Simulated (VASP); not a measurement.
VASP runs on Rb (bcc) share one base input (PBE GGA, plane waves, VASP's PBE PAW potentials (set 64)) and change the settings named in each case.

File KPOINTS:
```
Automatic mesh
0
Gamma
8 8 8
0 0 0
```

INCAR:
```
SYSTEM = Rb
PREC = Accurate
ENCUT = 400
EDIFF = 1E-6
NELM = 100
ALGO = Normal
LREAL = .FALSE.
LASPH = .TRUE.
ISMEAR = 1
SIGMA = 0.1
GGA = PE
LMAXMIX = 4
LWAVE = .FALSE.
LCHARG = .FALSE.
ISIF = 2
```

File POSCAR:
```
Rb
1
   -2.8073410000     2.8831920000     2.7872310000
    2.8073410000    -2.8831920000     2.7872310000
    2.8073410000     2.8831920000    -2.7872310000
Rb
1
Direct
  0.0000000000   0.0000000000   0.0000000000
```

POTCAR, in this order: Rb_sv (PBE.64 set). Program: vasp_std.

```
change                                   E(σ→0) (eV/atom)  −TS (eV)
---------------------------------------  ----------------  --------
base run                                          -0.9293   -0.0014
ISMEAR = 0, NELECT = 8.5, SIGMA = 0.05            -0.9460   -0.0014
ISMEAR = 0, NELECT = 8.9, SIGMA = 0.05            -0.9382   -0.0008
ISMEAR = 0, NELECT = 8.98, SIGMA = 0.05           -0.9308   -0.0020
ISMEAR = 0, NELECT = 9.02, SIGMA = 0.05           -0.9281   -0.0024
ISMEAR = 0, NELECT = 9.1, SIGMA = 0.05            -0.9253   -0.0026
ISMEAR = 0, NELECT = 9.5, SIGMA = 0.05            -0.9156   -0.0005
```
 Charged cells carry a uniform compensating background. Their energies depend on the arbitrary zero of the average potential, so a lower energy at another NELECT doesn't mean a more stable charge state. Only the 8×8×8 mesh was run, and differences of a few meV can come from the k-points and smearing.

Left out are runs that ran out of time, are held back, or changed the cell or the kind of run, fixed moments of cells without a moment, rows past the twelfth, gaps on odd meshes, pressures of charged cells and columns that move by less than the noise.

The compound is Rb in the bcc structure. The cell was not relaxed at this level, it is distorted from the ideal structure.
